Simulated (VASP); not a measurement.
Here is the system:

```
CELL_PARAMETERS angstrom
      2.86534     0.00000     0.00000
     -0.95511     2.70147     0.00000
      0.00000     0.00000    24.39730
ATOMIC_POSITIONS crystal
  Nb 0.75000 0.25000 0.35616
  Nb 0.25000 0.75000 0.45205
  Nb 0.75000 0.25000 0.54795
  Nb 0.25000 0.75000 0.64384
```

All values below come from PBE GGA, VASP's PBE PAW potentials (set 64) (plane waves; VASP). Settings: PREC = Normal, EDIFF = 1E-5, 400 eV cut-off, 10×10×1 Γ-centred mesh, first-order Methfessel-Paxton smearing of 0.10 eV, potentials Nb_sv.

Q: The ions are relaxed. Give the cell that the relaxation ends in.

A: 
```
CELL_PARAMETERS angstrom
      2.86534     0.00000     0.00000
     -0.95511     2.70147     0.00000
      0.00000     0.00000    24.39730
ATOMIC_POSITIONS crystal
  Nb 0.75000 0.25000 0.36085
  Nb 0.25000 0.75000 0.45142
  Nb 0.75000 0.25000 0.54858
  Nb 0.25000 0.75000 0.63915
```

Q: How much energy does the relaxation gain?

A: The energy (σ→0) changes by -15.2 meV/atom, in 8 ionic steps.

The cell is a thin slab with vacuum, built from Nb (bcc): (110) face.
